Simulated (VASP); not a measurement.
Level of theory: r2SCAN meta-GGA, VASP's PBE PAW potentials (set 64) (plane waves; VASP 6.6.1). For the first row: Settings: 400 eV cut-off, 13×13×13 Γ-centred mesh, tetrahedra with Blöchl corrections, potentials Pd Ge_d.

```json
[
 {"system": "GePd (relaxed from the CsCl structure, space group Pm-3m)", "energy (eV/atom)": "-18.5684"},
 {"system": "Pd (fcc)", "energy (eV/atom)": "-22.9475"},
 {"system": "Ge (diamond)", "energy (eV/atom)": "-13.8670"}
]
```

The references are the elements' solids at the same level; no temperature or zero-point terms are added.

The CsCl-type cell is hypothetical: real PdGe crystallises in the orthorhombic MnP type. What is the formation energy per atom of GePd in this CsCl-type cell?

The references average (1×(-22.9475) + 1×(-13.8670))/2 = -18.4073 eV, so the formation energy is -18.5684 − (-18.4073) = -0.161 eV/atom.
